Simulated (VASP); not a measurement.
# Ag$_{2}$Pd$_{2}$ (ordered alloy cell): computed properties

Method: PBEsol GGA, VASP's PBE PAW potentials (set 64) (plane waves; VASP 6.6.1).

For Ag₂Pd₂, the space group is P4/mmm (123) and the primitive cell (two atoms, AgPd) is a = b = 2.7918 Å, c = 3.9579 Å, α = β = γ = 90.00°; the four-atom cell that was run is listed below. The volume per atom comes out as 15.42 Å³/atom, the band gap (on the k-mesh) is none (metal, semimetal or under 0.01 eV) and the density is 11.53 g/cm³.

```
AgPd
1.0
    3.94820     0.00000     0.00000
    0.00000     3.94820     0.00000
    0.00000     0.00000     3.95791
Pd Ag
2 2
Direct
  0.00000   0.00000   0.00000
  0.50000   0.50000   0.00000
  0.50000   0.00000   0.50000
  0.00000   0.50000   0.50000
```

The structure was generated: Ag2Pd2 was put into an ordered model structure (P4/mmm), which need not be its known phase. It was relaxed first. Symmetry was kept, so distortions that lower it aren't found.
